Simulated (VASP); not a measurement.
Method: PBE GGA with D3 dispersion (Becke-Johnson damping), VASP's PBE PAW potentials (set 64) (plane waves; VASP 6.6.1).

VASP input:

KPOINTS:
```
Automatic
0
Gamma
 5 5 1
```

### INCAR
```
ALGO = Normal
DIPOL = 0.5 0.5 0.5
EDIFF = 1E-6
ENCUT = 350
GGA = PE
IDIPOL = 3
ISMEAR = 1
IVDW = 12
LASPH = T
LCHARG = F
LDIPOL = T
LMAXMIX = 6
LORBIT = 11
LREAL = Auto
LVHAR = T
LWAVE = F
NELM = 100
NELMIN = 4
PREC = Normal
SIGMA = 0.1
SYMPREC = 1E-4
SYSTEM = Pt slab of MoS2/Pt
```

POSCAR:
```
Pt slab of MoS2/Pt
1
    5.4732800000     0.0000000000     0.0000000000
   -2.7366400000     4.7400000000     0.0000000000
    0.0000000000     0.0000000000    21.7896390000
Pt
16
Direct
  1.0000000000   1.0000000000   0.3399225961
  0.1666670000   0.3333330000   0.4471203990
  0.3333330000   0.1666670000   0.5528796010
  0.0000000000   1.0000000000   0.6600774039
  1.0000000000   0.5000000000   0.3399225961
  0.1666670000   0.8333330000   0.4471203990
  0.3333330000   0.6666670000   0.5528796010
  0.0000000000   0.5000000000   0.6600774039
  0.5000000000   1.0000000000   0.3399225961
  0.6666670000   0.3333330000   0.4471203990
  0.8333330000   0.1666670000   0.5528796010
  0.5000000000   0.0000000000   0.6600774039
  0.5000000000   0.5000000000   0.3399225961
  0.6666670000   0.8333330000   0.4471203990
  0.8333330000   0.6666670000   0.5528796010
  0.5000000000   0.5000000000   0.6600774039
```

POTCAR, in this order: Pt (PBE.64 set). Program: vasp_std. Read from the step before: WAVECAR.

The run wrote:

### OSZICAR
```
       N       E                     dE             d eps       ncg     rms          rms(c)
DAV:   1    -0.929952893222E+02   -0.92995E+02   -0.38534E-05  1080   0.316E-02    0.392E-02
DAV:   2    -0.929954390259E+02   -0.14970E-03   -0.57236E-04  1024   0.132E-01    0.138E-01
DAV:   3    -0.929952678483E+02    0.17118E-03   -0.30813E-04  1088   0.986E-02    0.532E-03
DAV:   4    -0.929952728662E+02   -0.50179E-05   -0.11297E-05  1120   0.106E-02    0.170E-03
DAV:   5    -0.929952732308E+02   -0.36458E-06   -0.23027E-07   536   0.196E-03
   1 F= -.10236312E+03 E0= -.10234559E+03  d E =-.525982E-01
```

OUTCAR:
```
------------------------ aborting loop because EDIFF is reached ----------------------------------------
 Edisp (eV)   -9.36785
  FORCE on cell =-STRESS in cart. coord.  units (eV):
  Direction    XX          YY          ZZ          XY          YZ          ZX
  --------------------------------------------------------------------------------------
  Total     -10.45897   -10.45897    -0.81494    -0.00000     0.00000     0.00000
  in kB     -29.64308   -29.64309    -2.30971    -0.00000     0.00000     0.00000
  external pressure =      -20.53 kB  Pullay stress =        0.00 kB
  volume of cell :      565.30
      direct lattice vectors                 reciprocal lattice vectors
     5.473280000  0.000000000  0.000000000     0.182705800  0.105485232  0.000000000
    -2.736640000  4.740000000  0.000000000     0.000000000  0.210970464  0.000000000
     0.000000000  0.000000000 21.789639000     0.000000000  0.000000000  0.045893372
 POSITION                                       TOTAL-FORCE (eV/Angst)
 -----------------------------------------------------------------------------------
      0.00000      0.00000      7.40679        -0.000000      0.000000     -0.024316
      0.00000      1.58000      9.74259         0.000000     -0.000000      0.027522
      1.36832      0.79000     12.04705        -0.000000      0.000000     -0.027522
      0.00000      0.00000     14.38285        -0.000000      0.000000      0.024316
     -1.36832      2.37000      7.40679         0.000000      0.000000     -0.024316
     -1.36832      3.95000      9.74259        -0.000000     -0.000000      0.027522
     -0.00000      3.16000     12.04705        -0.000000      0.000000     -0.027522
     -1.36832      2.37000     14.38285        -0.000000      0.000000      0.024316
      2.73664      0.00000      7.40679         0.000000      0.000000     -0.024316
      2.73664      1.58000      9.74259         0.000000     -0.000000      0.027522
      4.10496      0.79000     12.04705        -0.000000      0.000000     -0.027522
      2.73664      0.00000     14.38285        -0.000000      0.000000      0.024316
      1.36832      2.37000      7.40679         0.000000      0.000000     -0.024316
      1.36832      3.95000      9.74259         0.000000     -0.000000      0.027522
      2.73664      3.16000     12.04705        -0.000000      0.000000     -0.027522
      1.36832      2.37000     14.38285        -0.000000      0.000000      0.024316
 -----------------------------------------------------------------------------------
    total drift:                               -0.000000      0.000000      0.000000
  FREE ENERGIE OF THE ION-ELECTRON SYSTEM (eV)
  ---------------------------------------------------
  free  energy   TOTEN  =      -102.3631199852 eV

  energy  without entropy=     -102.3105217618  energy(sigma->0) =     -102.34558724

 total charge

# of ion       s       p       d       tot
------------------------------------------
    1        0.648   0.489   8.011   9.147
    2        0.632   0.605   8.050   9.288
    3        0.632   0.605   8.050   9.288
    4        0.648   0.489   8.011   9.147
    5        0.648   0.489   8.011   9.147
    6        0.632   0.605   8.050   9.288
    7        0.632   0.605   8.050   9.288
    8        0.648   0.489   8.011   9.147
    9        0.648   0.489   8.011   9.147
   10        0.632   0.605   8.050   9.288
   11        0.632   0.605   8.050   9.288
   12        0.648   0.489   8.011   9.147
   13        0.648   0.489   8.011   9.147
   14        0.632   0.605   8.050   9.288
   15        0.632   0.605   8.050   9.288
   16        0.648   0.489   8.011   9.147
--------------------------------------------------
tot         10.242   8.751 128.487 147.480
```
(Selected blocks of OUTCAR.)

The cell is a thin slab with vacuum, built from Pt (fcc). Its in-plane lattice is set to match MoS2 and not to Pt's own equilibrium, so the slab is strained, and its energy and in-plane stress are those of the strained slab.
